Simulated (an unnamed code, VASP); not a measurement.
# Cross-check of Ge11H13 (H-capped Ge nanowire along [111]) between VASP and the unnamed code, part 2 of 2

Wanted: the spread between two codes on one cell, functional and k mesh. The cell is taken from a series of runs on this material, whose earlier steps may have relaxed, scaled, displaced or heated it; both programs get it as it stands.

VASP 6.6.1 and the unnamed code.

So far: The starting structure; VASP: single point, PBE, pair 1; the unnamed code: single point, PBE, pair 1; Comparison.

## 5. The unnamed code: single point, PBE, pair 2

Level of this step: the unnamed code beside VASP: Kohn-Sham DFT, plane waves, PBE (unnamed code).

With cell and atoms fixed, the geometry can't cause a difference; cores, projectors, grids and the points listed under the comparison can.

The cell is taken from a series of runs on this material, whose earlier steps may have relaxed, scaled, displaced or heated it; both programs get it as it stands.

Contents of input.yaml:

```yaml
crystal:
  lattice:
    - [15.49929, 0.0, 0.0]
    - [0.0, 18.8146, 0.0]
    - [0.0, 0.0, 9.79994]
  atoms:
    - { symbol: Ge, position: [0.37035, 0.32235, 0.0083] }
    - { symbol: Ge, position: [0.36645, 0.31839, 0.2471] }
    - { symbol: Ge, position: [0.37317, 0.44921, 0.32528] }
    - { symbol: Ge, position: [0.37345, 0.43808, 0.58937] }
    - { symbol: Ge, position: [0.36203, 0.68111, 0.00603] }
    - { symbol: Ge, position: [0.36102, 0.68654, 0.24943] }
    - { symbol: Ge, position: [0.38015, 0.55692, 0.66527] }
    - { symbol: Ge, position: [0.37514, 0.55749, 0.91755] }
    - { symbol: Ge, position: [0.62584, 0.31873, 0.00785] }
    - { symbol: Ge, position: [0.63203, 0.31743, 0.24788] }
    - { symbol: Ge, position: [0.63127, 0.44405, 0.32276] }
    - { symbol: Ge, position: [0.63206, 0.44386, 0.57] }
    - { symbol: Ge, position: [0.50304, 0.37827, 0.66854] }
    - { symbol: Ge, position: [0.50543, 0.38159, 0.91997] }
    - { symbol: Ge, position: [0.62604, 0.68607, 0.01033] }
    - { symbol: Ge, position: [0.63599, 0.68615, 0.2595] }
    - { symbol: Ge, position: [0.48695, 0.50241, 0.00618] }
    - { symbol: Ge, position: [0.49492, 0.50254, 0.2495] }
    - { symbol: Ge, position: [0.49787, 0.62407, 0.33007] }
    - { symbol: Ge, position: [0.50473, 0.62072, 0.58461] }
    - { symbol: Ge, position: [0.63037, 0.56303, 0.66501] }
    - { symbol: Ge, position: [0.63182, 0.56807, 0.91199] }
    - { symbol: H, position: [0.2872, 0.35489, 0.95257] }
    - { symbol: H, position: [0.37418, 0.23858, 0.94666] }
    - { symbol: H, position: [0.29284, 0.27448, 0.30157] }
    - { symbol: H, position: [0.45152, 0.27561, 0.30401] }
    - { symbol: H, position: [0.28928, 0.47668, 0.28331] }
    - { symbol: H, position: [0.28554, 0.4019, 0.6416] }
    - { symbol: H, position: [0.45504, 0.71537, 0.95342] }
    - { symbol: H, position: [0.29261, 0.72528, 0.95219] }
    - { symbol: H, position: [0.36932, 0.75459, 0.29597] }
    - { symbol: H, position: [0.29216, 0.64785, 0.30283] }
    - { symbol: H, position: [0.29051, 0.59522, 0.61433] }
    - { symbol: H, position: [0.28718, 0.52665, 0.96005] }
    - { symbol: H, position: [0.62746, 0.23928, 0.94976] }
    - { symbol: H, position: [0.71283, 0.35107, 0.95798] }
    - { symbol: H, position: [0.709, 0.27823, 0.29839] }
    - { symbol: H, position: [0.55357, 0.2789, 0.29464] }
    - { symbol: H, position: [0.70912, 0.47443, 0.26969] }
    - { symbol: H, position: [0.70857, 0.4003, 0.64915] }
    - { symbol: H, position: [0.50235, 0.30462, 0.6122] }
    - { symbol: H, position: [0.54659, 0.72102, 0.95423] }
    - { symbol: H, position: [0.70872, 0.72525, 0.94504] }
    - { symbol: H, position: [0.70865, 0.6455, 0.30476] }
    - { symbol: H, position: [0.62723, 0.75967, 0.30421] }
    - { symbol: H, position: [0.50568, 0.69557, 0.63618] }
    - { symbol: H, position: [0.71032, 0.59679, 0.6065] }
    - { symbol: H, position: [0.71331, 0.51862, 0.96762] }
kpoints:
  mp_grid: { grid: [1, 1, 1] }
hamiltonian:
  xc: pbe
scf:
  occupations: { method: fermi_dirac, width: 0.05 }
output:
  forces: true
  eigenvalues: true
  populations: true
```

Command:

```console
$ dft run input.yaml --threads 8 --pin off --max-ram 15872MiB --backend cpu --events-out ev --progress --plain --runs-dir out
```

Numbers of over 12 decimals in the logs are rounded to 6 here.

Output:

```text
[...]
Crystal: 48 atoms, lattice volume = 2857.789 Å³
Basis set: ecut = 420 eV, 55893 PW (Γ), exchange–correlation on 216×256×144 points (8 copies of the dense FFT grid, shifted against one another)
Bands: 215, of which v1, the nominal top of the filled ones, is band 167 counted from 1 (166 counted from 0)
Symmetry: 1 space group operations
[...]
k-points: 1
[...]
--- Löwdin populations: 48 sites ---
  site symbol       q [e]
     0     Ge     13.8683
     1     Ge     13.8430
     2     Ge     13.9180
     3     Ge     13.9160
     4     Ge     13.8484
     5     Ge     13.7852
     6     Ge     13.9234
     7     Ge     13.9272
[...]
44      H      1.0159
    45      H      1.0263
    46      H      1.0315
    47      H      1.0411
  spilling = 0.004287 (of n_electrons = 334.000000)
[key lines of the parts left out:]
SCF converged after 9 iterations
Free energy (F): -94892.979041 eV
Fermi energy:    -1.432988 eV
```

Run time: 8.8 s. Hardware: 8 threads of Arm Neoverse V2, shared host; peak memory 2.4 GiB.

## 6. VASP: single point, PBE, pair 2

The same cell, functional, mesh and smearing now go to VASP, with its own data sets.

Contents of INCAR:

```
SYSTEM = Ge11H13
PREC = Accurate
ENCUT = 410
EDIFF = 1E-06
NELM = 120
ISMEAR = -1
SIGMA = 0.05
LREAL = Auto
ALGO = Normal
GGA = PE
NBANDS = 200
LORBIT = 11
LWAVE = .FALSE.
LCHARG = .FALSE.
ISIF = 2
LASPH = .TRUE.
GGA_COMPAT = .FALSE.
EFERMI = MIDGAP
NCORE = 2
```

Contents of POSCAR:

```
Ge11H13
1.0
   15.4992900000      0.0000000000      0.0000000000
    0.0000000000     18.8146000000      0.0000000000
    0.0000000000      0.0000000000      9.7999400000
Ge H
22 26
Direct
    0.3703500000      0.3223500000      0.0083000000
    0.3664500000      0.3183900000      0.2471000000
    0.3731700000      0.4492100000      0.3252800000
    0.3734500000      0.4380800000      0.5893700000
    0.3620300000      0.6811100000      0.0060300000
    0.3610200000      0.6865400000      0.2494300000
    0.3801500000      0.5569200000      0.6652700000
    0.3751400000      0.5574900000      0.9175500000
    0.6258400000      0.3187300000      0.0078500000
    0.6320300000      0.3174300000      0.2478800000
    0.6312700000      0.4440500000      0.3227600000
    0.6320600000      0.4438600000      0.5700000000
    0.5030400000      0.3782700000      0.6685400000
    0.5054300000      0.3815900000      0.9199700000
    0.6260400000      0.6860700000      0.0103300000
    0.6359900000      0.6861500000      0.2595000000
    0.4869500000      0.5024100000      0.0061800000
    0.4949200000      0.5025400000      0.2495000000
    0.4978700000      0.6240700000      0.3300700000
    0.5047300000      0.6207200000      0.5846100000
    0.6303700000      0.5630300000      0.6650100000
    0.6318200000      0.5680700000      0.9119900000
    0.2872000000      0.3548900000      0.9525700000
    0.3741800000      0.2385800000      0.9466600000
    0.2928400000      0.2744800000      0.3015700000
    0.4515200000      0.2756100000      0.3040100000
    0.2892800000      0.4766800000      0.2833100000
    0.2855400000      0.4019000000      0.6416000000
    0.4550400000      0.7153700000      0.9534200000
    0.2926100000      0.7252800000      0.9521900000
    0.3693200000      0.7545900000      0.2959700000
    0.2921600000      0.6478500000      0.3028300000
    0.2905100000      0.5952200000      0.6143300000
    0.2871800000      0.5266500000      0.9600500000
    0.6274600000      0.2392800000      0.9497600000
    0.7128300000      0.3510700000      0.9579800000
    0.7090000000      0.2782300000      0.2983900000
    0.5535700000      0.2789000000      0.2946400000
    0.7091200000      0.4744300000      0.2696900000
    0.7085700000      0.4003000000      0.6491500000
    0.5023500000      0.3046200000      0.6122000000
    0.5465900000      0.7210200000      0.9542300000
    0.7087200000      0.7252500000      0.9450400000
    0.7086500000      0.6455000000      0.3047600000
    0.6272300000      0.7596700000      0.3042100000
    0.5056800000      0.6955700000      0.6361800000
    0.7103200000      0.5967900000      0.6065000000
    0.7133100000      0.5186200000      0.9676200000
```

Contents of KPOINTS:

```
Automatic mesh
0
Gamma
1 1 1
0 0 0
```

PAW data sets: Ge_d and H (PBE family, release 64).

Command:

```console
$ mpirun -np 8 vasp_gam
```

Output:

```text
[... set-up lines as in an earlier step ...]
 entering main loop
       N       E                     dE             d eps       ncg     rms          rms(c)
DAV:   1     0.363698871355E+04    0.36370E+04   -0.15337E+05   448   0.209E+03
DAV:   2     0.492268670652E+03   -0.31447E+04   -0.30796E+04   536   0.497E+02
DAV:   3    -0.131736040205E+03   -0.62400E+03   -0.61139E+03   576   0.207E+02
DAV:   4    -0.183955375287E+03   -0.52219E+02   -0.51957E+02   448   0.662E+01
[...]
DAV:  26    -0.178141945242E+03   -0.27707E-05   -0.15279E-07   288   0.430E-03    0.165E-04
DAV:  27    -0.178141949145E+03   -0.39027E-05   -0.21484E-07   280   0.193E-03    0.172E-04
DAV:  28    -0.178141949630E+03   -0.48515E-06   -0.56305E-08   296   0.183E-03
   1 F= -.17814195E+03 E0= -.17814195E+03  d E =-.108695E-10
```

Hardware: 8 MPI ranks of AMD EPYC 7R43 (Zen 3), shared host.

OUTCAR, selected parts (step 6):

```text
  Total       12.4234569     12.2429741      5.9938282     -0.5055088      0.1364222      1.7882432
  in kB        6.9650274      6.8638424      3.3603511     -0.2834060      0.0764831      1.0025521
  external PRESSURE =       5.7297403 kB  Pullay stress =       0.0000000 kB

 POSITION                                       TOTAL-FORCE (eV/Angst)
 -----------------------------------------------------------------------------------
      5.74016      6.06489      0.08134         0.730210     -1.761856     -1.612067
      5.67971      5.99038      2.42157         1.387976      0.339494      1.238614
      5.78387      8.45171      3.18772        -0.485714     -3.021241      2.133403
      5.78821      8.24230      5.77579        -0.667628     -0.708144     -0.920857
      5.61121     12.81481      0.05909         2.345739     -0.586428     -0.363246
      5.59555     12.91698      2.44440         2.775217     -2.392929     -1.944287
      5.89206     10.47823      6.51961        -1.355360      1.028841      0.409423
      5.81440     10.48895      8.99193        -2.824147      2.038541     -1.245742
      9.70008      5.99678      0.07693         0.983613     -0.970216     -0.806243
      9.79602      5.97232      2.42921         0.064121      1.051471      0.183767
      9.78424      8.35462      3.16303        -1.979792     -1.654569      0.661063
      9.79648      8.35105      5.58597         0.166088     -0.895992      1.346830
      7.79676      7.11700      6.55165         0.404817      1.073530     -0.044496
      7.83381      7.17946      9.01565        -1.178391     -0.147939     -0.175895
[...]
-----------------------------------------------------------------------------------
    total drift:                                0.011132     -0.012380      0.003660

  FREE ENERGIE OF THE ION-ELECTRON SYSTEM (eV)
  ---------------------------------------------------
  free  energy   TOTEN  =      -178.1419496303 eV

  energy  without entropy=     -178.1419496303  energy(sigma->0) =     -178.14194963

[... 2 parts as in an earlier step ...]

[... 1 further part left out ...]
[key lines of the parts left out:]
E-fermi :  -2.0702
```

## 7. Differences

Compared:

```csv
quantity,unnamed code,VASP,difference
gap on the k mesh (eV),2.708,2.711,-0.003
```

Forces on 7 of the 48 atoms, those with the largest forces and the largest differences (eV/Å; atoms numbered as in POSCAR):

```
atom         unnamed x, y, z            VASP x, y, z
 Ge3   -0.452, -3.038, 2.146   -0.486, -3.021, 2.133
 Ge6   2.831, -2.461, -2.013   2.775, -2.393, -1.944
 Ge8   -2.809, 2.050, -1.254   -2.824, 2.039, -1.246
Ge16  -2.531, -0.689, -1.444  -2.491, -0.676, -1.420
Ge17    3.822, -0.842, 0.137    3.819, -0.839, 0.139
 H31     0.183, 3.848, 1.430     0.173, 3.736, 1.389
 H32   -2.457, -1.535, 1.260   -2.391, -1.491, 1.227
```

The forces differ by 23 meV/Å r.m.s., which is 2.0 % of the r.m.s. force of 1.116 eV/Å (both taken over all components). A gap on the mesh is an upper bound, since the band edges may lie between its points. Where the cell holds vacuum, a pressure given here is an average over it and none of the material.

## 8. Summary of results

```yaml
r_m_s_force_difference_single_point_pbe_pair_1: 3.4 % of the r.m.s. force
r_m_s_force_difference_single_point_pbe_pair_2: 2.0 % of the r.m.s. force
```

What this shows: The r.m.s. force difference is 3.4 % of the r.m.s. force (single point, PBE, pair 1), beyond the 3 % picked in this series as the mark of a large difference. What causes the difference of the single point, PBE, pair 1 pair stays open here. Such differences can come from data sets, numerical settings and the points named under the comparisons, not from the functional's error against experiment.

[Lines on the potential files, build, host, timing and source positions are cut from VASP's logs without a mark.]

[Logs are printed without paths, hosts, clocks, repeated set-up lines and the standing remarks that a program may print on its own settings, such as how far it seeks lower states.]

[Hosts, paths, dates, database ids (printed as entryN), source tags and the programs' standing remarks are cut or masked in the printed files.]

[VASP runs that did not converge can be left out without a line of their own.]
